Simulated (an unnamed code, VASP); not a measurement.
One calculation of Sc3MoS2 (an interface model), two programs

```
Sc S Mo
1.0
     3.12517    0.00000    0.00000
    -1.56259    2.70648    0.00000
     0.00000    0.00000   25.08268
Sc S Mo
3 2 1
Cartesian
  0.0000 1.8043 7.0000
  1.5626 0.9022 9.5228
  0.0000 1.8043 12.1780
  1.5626 0.9022 14.0024
  1.5626 0.9022 17.2106
  0.0000 1.8043 15.6506
```

The cell was built by a generator and needn't be a form met in nature.

Alike in both runs: functional PBEsol; dispersion D4; k mesh 8 × 8 × 1; occupations methfessel-paxton of order 1, width 0.1 eV; no spin polarisation.

The unnamed code relaxed the structure, and its values are those at the end. VASP's run is a single point on that final structure, the one shown.

|  | VASP | unnamed code |
| --- | --- | --- |
| version | VASP 6.6.1 | unnamed code |
| potentials or method | VASP PAW PBE potentials, release 64 (Sc_sv, S, Mo_sv) | scalar-relativistic, plane waves, PAW |
| plane-wave cutoff (eV) | 520 | 420 |
| valence electrons in the cell | 59 | 59 |

```csv
,VASP,unnamed code,unnamed code less VASP
gap on the k mesh at the Fermi level (eV),none,none,-
rms of the force components (eV/Å),0.026,0.017,-0.0088
```

A gap of «none» marks a metal or a gap that the smearing closes. With one functional, cell and mesh, what is left measures potentials, basis and numerics. The unnamed code warned: «pseudo_functional_mismatch».

Caveats: the PAW data sets were made with another functional, which shifts forces and pressure a little (VASP).

Cost of the runs:

- unnamed code: 18 s of wall time on 4 threads of an Arm Neoverse V1, started by `dft run input.yaml --threads 4 --pin off --max-ram 10240MiB --backend cpu --events-out ev --progress --plain --runs-dir out`.

Each time is that of a single run on a host shared with other jobs, which can slow it. The unnamed code's time covers its whole relaxation, of 7 steps. The unnamed code was a development build. These times show the scale of the cost.
